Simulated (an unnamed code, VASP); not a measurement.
**Cu in two plane-wave programs**

Wanted: the spread between two codes on one cell, functional and k mesh. The cell is taken from a series of runs on this material, whose earlier steps may have relaxed, scaled, displaced or heated it; both programs get it as it stands.

Calculated with the unnamed code; plane waves, with VASP 6.6.1 beside it; PBEsol.

**1. Set-up**

The cell holds 5 atoms: 5 Cu. Its edges and angles: a = 2.491 Å, b = 2.491 Å, c = 40.474 Å, α = 90.0°, β = 90.0°, γ = 120.0°. Vacuum lies along c.

As a file:

```cif
data_structure
_symmetry_space_group_name_H-M 'P 1'
_symmetry_Int_Tables_number 1
_cell_length_a 2.4911
_cell_length_b 2.4911
_cell_length_c 40.4739
_cell_angle_alpha 90.000
_cell_angle_beta 90.000
_cell_angle_gamma 120.000
_cell_volume 217.52
loop_
_atom_site_label
_atom_site_type_symbol
_atom_site_fract_x
_atom_site_fract_y
_atom_site_fract_z
_atom_site_occupancy
Cu1 Cu 0.00000 0.00000 0.16172 1
Cu2 Cu 0.33333 0.66667 0.21263 1
Cu3 Cu 0.66667 0.33333 0.26359 1
Cu4 Cu 0.00000 0.00000 0.31455 1
Cu5 Cu 0.33333 0.66667 0.36546 1
```

**2. VASP: zone-centre phonons, PBEsol**

Second derivatives magnify differences that forces hide, and they need a tight electronic threshold.

Lines of VASP's logs that name or quote its potential files are left out.

File INCAR:

```
SYSTEM = Cu
PREC = Accurate
ENCUT = 600
EDIFF = 1E-08
NELM = 120
ISMEAR = 1
SIGMA = 0.2
LREAL = .FALSE.
ALGO = Normal
GGA = PS
NBANDS = 34
LASPH = .TRUE.
LORBIT = 11
LWAVE = .FALSE.
LCHARG = .FALSE.
ISIF = 2
IBRION = 8
GGA_COMPAT = .FALSE.
NELMDL = -8
KPAR = 2
```

File POSCAR:

```
Cu
1.0
    2.4911306934      0.0000000000      0.0000000000
   -1.2455653467      2.1573824646      0.0000000000
    0.0000000000      0.0000000000     40.4738797846
Cu
5
Direct
    0.9999999999      1.0000000000      0.1617177961
    0.3333333333      0.6666666666      0.2126290971
    0.6666666666      0.3333333333      0.2635890124
    0.9999999999      1.0000000000      0.3145489277
    0.3333333333      0.6666666666      0.3654602287
```

File KPOINTS:

```
Automatic mesh
0
Gamma
18 18 1
0 0 0
```

PAW data sets: Cu (PBE family, release 64).

Run with:

```
$ mpirun -np 2 vasp_std
```

Numbers of over 12 decimals in the logs are rounded to 6 here.

The log of the run:

```text
[banner, memory and clock lines left out]
running    2 mpi-ranks, on    1 nodes
 distrk:  each k-point on    1 cores,    2 groups
 distr:  one band on    1 cores,    1 groups

 POSCAR found type information on POSCAR Cu
 POSCAR found :  1 types and       5 ions
|                                                                             |
|               ----> ADVICE to this user running VASP <----                  |
|                                                                             |
|     You enforced a specific xc type in the INCAR file but a different       |
|     [... a line on the potential file left out ...]
|     I HOPE YOU KNOW WHAT YOU ARE DOING!                                     |
|                                                                             |

 LDA part: xc-table for (Slater+PW92), standard interpolation
 POSCAR, INCAR and KPOINTS ok, starting setup
 FFT: planning ... GRIDC
 FFT: planning ... GRID_SOFT
 FFT: planning ... GRID
 WAVECAR not read
 entering main loop
       N       E                     dE             d eps       ncg     rms          rms(c)
DAV:   1     0.479950512315E+03    0.47995E+03   -0.25035E+04  2524   0.198E+03
DAV:   2     0.155696412645E+02   -0.46438E+03   -0.44962E+03  2536   0.400E+02
DAV:   3    -0.238545600773E+02   -0.39424E+02   -0.37567E+02  2874   0.173E+02
DAV:   4    -0.255768192312E+02   -0.17223E+01   -0.16981E+01  2984   0.439E+01
DAV:   5    -0.256231803653E+02   -0.46361E-01   -0.46318E-01  3298   0.598E+00
DAV:   6    -0.256248527487E+02   -0.16724E-02   -0.16723E-02  3410   0.915E-01
DAV:   7    -0.256249224990E+02   -0.69750E-04   -0.69750E-04  3600   0.160E-01
DAV:   8    -0.256249243757E+02   -0.18767E-05   -0.18768E-05  3492   0.211E-02    0.186E+01
DAV:   9    -0.227097395033E+02    0.29152E+01   -0.58569E+01  2872   0.143E+02    0.971E+00
DAV:  10    -0.204832947595E+02    0.22264E+01   -0.11499E+01  3124   0.611E+01    0.980E-01
DAV:  11    -0.204800654849E+02    0.32293E-02   -0.55570E-01  3690   0.231E+01    0.147E+00
DAV:  12    -0.204554100140E+02    0.24655E-01   -0.12683E-01  3278   0.153E+01    0.922E-01
DAV:  13    -0.204428495106E+02    0.12561E-01   -0.45824E-02  4438   0.708E+00    0.426E-01
DAV:  14    -0.204395529839E+02    0.32965E-02   -0.22559E-02  3534   0.599E+00    0.955E-02
[...]
DAV:  25    -0.204395802026E+02   -0.53273E-05   -0.23856E-07  2724   0.620E-03    0.149E-04
DAV:  26    -0.204395823287E+02   -0.21260E-05   -0.61014E-08  1974   0.206E-03    0.310E-04
DAV:  27    -0.204395832980E+02   -0.96932E-06   -0.38900E-08  1884   0.311E-03    0.152E-04
DAV:  28    -0.204395836493E+02   -0.35129E-06   -0.12730E-08  1802   0.243E-03    0.114E-04
DAV:  29    -0.204395837860E+02   -0.13677E-06   -0.38911E-09  1644   0.104E-03    0.198E-05
DAV:  30    -0.204395838319E+02   -0.45823E-07   -0.98029E-10  1752   0.278E-04    0.389E-05
DAV:  31    -0.204395838583E+02   -0.26388E-07   -0.38645E-10  1674   0.345E-04    0.108E-05
DAV:  32    -0.204395838680E+02   -0.97634E-08   -0.55894E-12  1640   0.136E-04
   1 F= -.20439584E+02 E0= -.20438023E+02  d E =-.468399E-02
 Linear response reoptimize wavefunctions to high precision
DAV:   1    -0.204395838728E+02   -0.47685E-08    0.67118E-11  1716   0.127E-04
DAV:   2    -0.204395838728E+02    0.00000E+00    0.10162E-10  1594   0.340E-05
 Linear response DOF=           6
 Linear response progress:
  Degree of freedom:   1/  6
       N       E                     dE             d eps       ncg     rms          rms(c)
RMM:   1    -0.225593100471E+00   -0.22559E+00   -0.77931E-02 14716   0.361E+00
RMM:   2    -0.231223969772E+00   -0.56309E-02   -0.24510E-02 15149   0.130E+00    0.106E-01
RMM:   3    -0.230998040399E+00    0.22593E-03   -0.91717E-04 16549   0.210E-01    0.691E-02
RMM:   4    -0.230628528002E+00    0.36951E-03   -0.47480E-04 16847   0.130E-01    0.188E-02
RMM:   5    -0.230629585608E+00   -0.10576E-05   -0.29821E-05 16942   0.276E-02    0.796E-03
[...]
RMM:  14    -0.230571724548E+00    0.23538E-06   -0.34938E-10 17868   0.791E-05    0.185E-05
RMM:  15    -0.230571616938E+00    0.10761E-06   -0.68376E-11 17071   0.292E-05    0.745E-06
RMM:  16    -0.230571525026E+00    0.91912E-07   -0.45990E-11 17841   0.169E-05    0.237E-06
RMM:  17    -0.230571529761E+00   -0.47352E-08    0.19268E-11 16384   0.490E-06    0.168E-06
 first order change of Fermi-energy   0.46204E-04
 force on displaced ion       1 direction 1 :  -0.887  -0.000   0.000
 Linear response progress:
  Degree of freedom:   2/  6
       N       E                     dE             d eps       ncg     rms          rms(c)
RMM:   1    -0.267966461514E+00   -0.26797E+00   -0.10078E-01  3501   0.404E+00
RMM:   2    -0.270863121612E+00   -0.28967E-02   -0.19809E-02  3055   0.144E+00    0.131E-01
RMM:   3    -0.271475777284E+00   -0.61266E-03   -0.25543E-03  3546   0.398E-01    0.102E-01
RMM:   4    -0.271901463334E+00   -0.42569E-03   -0.83689E-04  2971   0.329E-01    0.116E-01
RMM:   5    -0.272481273964E+00   -0.57981E-03   -0.30701E-04  3072   0.218E-01    0.130E-01
RMM:   6    -0.271921751219E+00    0.55952E-03   -0.22396E-04  3019   0.211E-01    0.238E-02
RMM:   7    -0.271913257125E+00    0.84941E-05   -0.85349E-05  3171   0.103E-01    0.119E-02
RMM:   8    -0.271899806981E+00    0.13450E-04   -0.26240E-05  3536   0.479E-02    0.872E-03
[...]
RMM:  13    -0.231003201471E+00   -0.64219E-07   -0.29195E-11 13937   0.120E-04    0.318E-05
RMM:  14    -0.231003134605E+00    0.66866E-07   -0.69459E-12 15230   0.586E-05    0.219E-05
RMM:  15    -0.231002969220E+00    0.16538E-06   -0.38685E-10 16655   0.324E-05    0.735E-06
RMM:  16    -0.231002907932E+00    0.61288E-07   -0.92294E-11 16011   0.169E-05    0.146E-06
RMM:  17    -0.231002892444E+00    0.15488E-07    0.81588E-12 17567   0.738E-06    0.151E-06
RMM:  18    -0.231002902230E+00   -0.97863E-08    0.23564E-11 16848   0.351E-06    0.531E-07
 first order change of Fermi-energy   0.32612E-04
 force on displaced ion       2 direction 1 :  -1.717   0.000   0.000
 Linear response progress:
  Degree of freedom:   4/  6
       N       E                     dE             d eps       ncg     rms          rms(c)
RMM:   1    -0.272730382183E+00   -0.27273E+00   -0.11794E-01  3592   0.431E+00
RMM:   2    -0.269777454654E+00    0.29529E-02   -0.16996E-02  2974   0.186E+00    0.121E-01
RMM:   3    -0.270747373664E+00   -0.96992E-03   -0.36246E-03  3774   0.426E-01    0.830E-02
RMM:   4    -0.271208775074E+00   -0.46140E-03   -0.39828E-04  3033   0.203E-01    0.831E-02
RMM:   5    -0.271358533951E+00   -0.14976E-03   -0.30502E-04  3092   0.200E-01    0.653E-02
RMM:   6    -0.271217435082E+00    0.14110E-03   -0.99992E-05  3050   0.116E-01    0.332E-02
RMM:   7    -0.271200454948E+00    0.16980E-04   -0.50094E-05  2933   0.921E-02    0.872E-03
RMM:   8    -0.271186499407E+00    0.13956E-04   -0.20456E-05  3812   0.356E-02    0.792E-03
RMM:   9    -0.271177892636E+00    0.86068E-05   -0.72440E-07  3764   0.632E-03    0.663E-03
RMM:  10    -0.271147888004E+00    0.30005E-04   -0.92969E-07  3664   0.789E-03    0.353E-03
RMM:  11    -0.271130653790E+00    0.17234E-04   -0.81547E-07  3269   0.798E-03    0.752E-04
RMM:  12    -0.271130268219E+00    0.38557E-06   -0.16256E-07  3769   0.348E-03    0.553E-04
RMM:  13    -0.271130811052E+00   -0.54283E-06    0.63116E-09  3577   0.984E-04    0.365E-04
RMM:  14    -0.271131287970E+00   -0.47692E-06    0.12085E-08  3487   0.693E-04    0.144E-04
RMM:  15    -0.271131822663E+00   -0.53469E-06   -0.13073E-09  4016   0.389E-04    0.375E-05
RMM:  16    -0.271131791700E+00    0.30963E-07   -0.29242E-09  3198   0.141E-04    0.262E-05
RMM:  17    -0.271131794981E+00   -0.32806E-08   -0.47298E-09  3805   0.109E-04    0.308E-05
 first order change of Fermi-energy  -0.15994E+00
 force on displaced ion       2 direction 3 :  -0.000   0.000  -8.538
 Linear response progress:
  Degree of freedom:   5/  6
       N       E                     dE             d eps       ncg     rms          rms(c)
RMM:   1    -0.226453325379E+00   -0.22645E+00   -0.81386E-02  8263   0.378E+00
RMM:   2    -0.231369792294E+00   -0.49165E-02   -0.21828E-02  8031   0.141E+00    0.122E-01
RMM:   3    -0.231279301534E+00    0.90491E-04   -0.11738E-03  9002   0.254E-01    0.796E-02
RMM:   4    -0.230989685269E+00    0.28962E-03   -0.64320E-04  9232   0.155E-01    0.234E-02
RMM:   5    -0.230971424180E+00    0.18261E-04   -0.42952E-05  9232   0.352E-02    0.978E-03
RMM:   6    -0.230929270687E+00    0.42153E-04   -0.27583E-06  8372   0.131E-02    0.493E-03
RMM:   7    -0.230916494061E+00    0.12777E-04   -0.88038E-07  7470   0.110E-02    0.235E-03
RMM:   8    -0.230906249202E+00    0.10245E-04   -0.94281E-07  9417   0.677E-03    0.794E-04
RMM:   9    -0.230906489535E+00   -0.24033E-06   -0.57495E-08  7870   0.196E-03    0.515E-04
RMM:  10    -0.230910019143E+00   -0.35296E-05   -0.33140E-08  9471   0.927E-04    0.149E-04
RMM:  11    -0.230912037989E+00   -0.20188E-05   -0.51008E-09  8497   0.419E-04    0.966E-05
RMM:  12    -0.230911935728E+00    0.10226E-06   -0.56109E-10  8514   0.156E-04    0.545E-05
RMM:  13    -0.230911663211E+00    0.27252E-06   -0.24606E-10  9536   0.816E-05    0.149E-05
RMM:  14    -0.230911553646E+00    0.10957E-06   -0.44274E-10  9934   0.280E-05    0.336E-06
RMM:  15    -0.230911552977E+00    0.66898E-09   -0.82166E-11  8568   0.911E-06    0.836E-07
 first order change of Fermi-energy  -0.82463E-04
 force on displaced ion       3 direction 1 :  -1.714  -0.000   0.000
 Linear response progress:
  Degree of freedom:   6/  6
       N       E                     dE             d eps       ncg     rms          rms(c)
RMM:   1    -0.273198226718E+00   -0.27320E+00   -0.11458E-01  3567   0.417E+00
RMM:   2    -0.270381757327E+00    0.28165E-02   -0.22847E-02  2966   0.185E+00    0.123E-01
RMM:   3    -0.270983170810E+00   -0.60141E-03   -0.31919E-03  3689   0.422E-01    0.126E-01
RMM:   4    -0.271043020462E+00   -0.59850E-04   -0.46552E-04  3074   0.220E-01    0.113E-01
RMM:   5    -0.271067819982E+00   -0.24800E-04   -0.39862E-04  3090   0.209E-01    0.481E-02
RMM:   6    -0.271076380854E+00   -0.85609E-05   -0.20432E-04  2933   0.183E-01    0.166E-02
RMM:   7    -0.271083252913E+00   -0.68721E-05   -0.63989E-05  3357   0.724E-02    0.911E-03
RMM:   8    -0.271075868077E+00    0.73848E-05   -0.10012E-05  3919   0.191E-02    0.830E-03
RMM:   9    -0.271062390019E+00    0.13478E-04   -0.63327E-07  3394   0.497E-03    0.698E-03
RMM:  10    -0.271023086990E+00    0.39303E-04   -0.14184E-06  3474   0.125E-02    0.405E-03
RMM:  11    -0.271005944715E+00    0.17142E-04   -0.19182E-06  3270   0.104E-02    0.192E-03
RMM:  12    -0.271006272082E+00   -0.32737E-06   -0.34026E-07  4070   0.369E-03    0.218E-03
RMM:  13    -0.271012644428E+00   -0.63723E-05    0.26911E-08  3441   0.177E-03    0.131E-03
RMM:  14    -0.271022036268E+00   -0.93918E-05   -0.77778E-08  4417   0.311E-03    0.401E-04
[...]
RMM:  18    -0.271021137470E+00    0.43169E-06   -0.12401E-08  4079   0.277E-04    0.884E-05
RMM:  19    -0.271020811131E+00    0.32634E-06   -0.52069E-09  3121   0.132E-04    0.739E-05
RMM:  20    -0.271020913229E+00   -0.10210E-06    0.36601E-10  3972   0.170E-04    0.106E-05
RMM:  21    -0.271020835200E+00    0.78029E-07    0.11622E-09  3522   0.476E-05    0.954E-06
RMM:  22    -0.271020796953E+00    0.38247E-07   -0.23370E-10  3937   0.281E-05    0.133E-05
RMM:  23    -0.271020908938E+00   -0.11198E-06    0.10494E-09  4257   0.437E-05    0.115E-05
RMM:  24    -0.271020836206E+00    0.72731E-07   -0.53207E-10  3818   0.262E-05    0.329E-06
RMM:  25    -0.271020834823E+00    0.13830E-08   -0.67287E-11  4067   0.106E-05    0.564E-06
 first order change of Fermi-energy   0.84883E-03
 force on displaced ion       3 direction 3 :   0.000   0.000  -8.799
 Linear response finished
```

(Part 1 of 3 ends here.)

[Lines on the potential files, build, host, timing and source positions are cut from VASP's logs without a mark.]

[Logs are printed without paths, hosts, clocks, repeated set-up lines and the standing remarks that a program may print on its own settings, such as how far it seeks lower states.]

[Hosts, paths, dates, database ids (printed as entryN), source tags and the programs' standing remarks are cut or masked in the printed files.]

[VASP runs that did not converge can be left out without a line of their own.]
